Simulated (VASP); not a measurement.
Here is the system:

```
CELL_PARAMETERS angstrom
      5.03275     0.00000     0.00000
      0.00000     8.98641     0.00000
      0.00000     0.00000     5.33574
ATOMIC_POSITIONS crystal
  Ti 0.13791 0.37103 0.40258
  Ti 0.86209 0.62897 0.59742
  Ti 0.36209 0.62897 0.90258
  Ti 0.63791 0.37103 0.09742
  Ti 0.63791 0.12897 0.59742
  Ti 0.36209 0.87103 0.40258
  Ti 0.86209 0.87103 0.09742
  Ti 0.13791 0.12897 0.90258
  O  0.46471 0.26971 0.38999
  O  0.53529 0.73029 0.61001
  O  0.03529 0.73029 0.88999
  O  0.96471 0.26971 0.11001
  O  0.96471 0.23029 0.61001
  O  0.03529 0.76971 0.38999
  O  0.53529 0.76971 0.11001
  O  0.46471 0.23029 0.88999
  O  0.81663 0.01048 0.85119
  O  0.18337 0.98952 0.14881
  O  0.68337 0.98952 0.35119
  O  0.31663 0.01048 0.64881
  O  0.31663 0.48952 0.14881
  O  0.68337 0.51048 0.85119
  O  0.18337 0.51048 0.64881
  O  0.81663 0.48952 0.35119
```

These are PBEsol GGA, VASP's PBE PAW potentials (set 64) (plane waves; VASP) values and carry that method's errors. Settings: LREAL = Auto, 400 eV cut-off, 5×3×5 Γ-centred mesh, Gaussian smearing of 0.010 eV, potentials Ti_sv O.

At this cut-off the stress carries a Pulay error, which pulls relaxed volumes low. Energy and stress use the plane-wave basis of the starting cell.

**Question.** The ions, cell shape and volume are relaxed. Give the cell that the relaxation ends in.

**Answer.** 
```
CELL_PARAMETERS angstrom
      5.06710     0.00000     0.00000
      0.00000     9.06486     0.00000
      0.00000     0.00000     5.38414
ATOMIC_POSITIONS crystal
  Ti 0.13839 0.37099 0.40212
  Ti 0.86161 0.62901 0.59788
  Ti 0.36161 0.62901 0.90212
  Ti 0.63839 0.37099 0.09788
  Ti 0.63839 0.12901 0.59788
  Ti 0.36161 0.87099 0.40212
  Ti 0.86161 0.87099 0.09788
  Ti 0.13839 0.12901 0.90212
  O  0.46407 0.26872 0.38892
  O  0.53593 0.73128 0.61108
  O  0.03593 0.73128 0.88892
  O  0.96407 0.26872 0.11108
  O  0.96407 0.23128 0.61108
  O  0.03593 0.76872 0.38892
  O  0.53593 0.76872 0.11108
  O  0.46407 0.23128 0.88892
  O  0.81334 0.00914 0.84985
  O  0.18666 0.99086 0.15015
  O  0.68666 0.99086 0.34985
  O  0.31334 0.00914 0.65015
  O  0.31334 0.49086 0.15015
  O  0.68666 0.50914 0.84985
  O  0.18666 0.50914 0.65015
  O  0.81334 0.49086 0.34985
```
Space group Pbca (61), at a tolerance of 0.03 Å.

**Question.** How do energy and volume change from the first to the last step?

**Answer.** The energy (σ→0) changes by -8.3 meV/atom and the volume by +2.5 %, in 20 ionic steps.

The structure is brookite TiO2 from a computed database, with its cell scaled before the run, so the changes in energy and volume depend on that scaling. This run relaxes it. Symmetry was kept, so distortions that lower it aren't found. The run is one of a series of settings (EDIFFG = -0.01, IBRION = 2, ISIF = 3, NSW = 50 against the base run), some of them coarse on purpose.
